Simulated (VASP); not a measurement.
# K2OsCl4O (a cell with a defect): single point with PBE

K2OsCl4O (a cell with a defect):

```xyz
8
Lattice="-3.4102 3.4692 4.4648 3.4818 -3.3563 4.4319 3.4809 3.4271 -4.3747" Properties=species:S:1:pos:R:3 pbc="T T T"
K    -0.2110    3.3625    2.2890
K     3.2691    0.3167    2.1454
Os    0.1824    6.7596    0.0653
O    -0.0795    0.0409    1.8375
Cl    1.7134    1.6503   -0.1437
Cl    1.8245   -1.6737    4.4286
Cl    1.8713    1.9447    4.5824
Cl    1.7897    4.9603    0.1043
```

The cell was built by a generator and needn't be a form met in nature.

```yaml
Program: VASP 6.6.1
Task: single point
Functional: PBE
Potentials_or_basis: VASP PAW PBE potentials, release 64 (K_sv, Os, O, Cl)
Cutoff: 520 eV
k_mesh: 3 × 3 × 3
Occupations: fermi-dirac, width 0.05 eV
Spin: no spin polarisation
Dipole_correction: no
Further_INCAR_settings: ALGO = Fast; EDIFF = 1e-06; NBANDS = 40
```

The pressure is -1.2 GPa, the largest force is 4.959 eV/Å and the band gap on the k mesh is none (metal or under the smearing width).

Forces in eV/Å, atoms in the order of the input:
```
K    0.350 -0.063 -0.119
K    0.066 -0.322  0.125
Os  -0.800  1.580  4.632
O    0.826 -0.303 -2.580
Cl  -0.216 -0.511 -0.428
Cl   0.610 -0.562 -0.610
Cl  -0.301 -0.609 -0.696
Cl  -0.535  0.791 -0.324
```

Stress tensor (GPa, compression positive):
```
-0.02  1.71  0.95
 1.71 -0.15 -0.44
 0.95 -0.44 -3.51
```

Levels at points of the mesh, in eV from the Fermi level:
```tsv
k point	band 26	band 27	band 28	band 29	band 30	band 31	band 32	band 33	band 34	band 35
(0.00, 0.00, 0.00)	-2.14	-1.99	-1.91	-0.58	-0.05	-0.03	1.04	2.22	3.07	4.44
```

Run time: 2.5 min on 1 thread of AMD EPYC 9R45 (Zen 5) (shared host), peak memory 0.39 GiB.

Caveat: the k mesh is coarse (spacing up to 0.42 Å⁻¹), so the values aren't converged. The run has no spin-orbit coupling, so splittings on Os are missing.
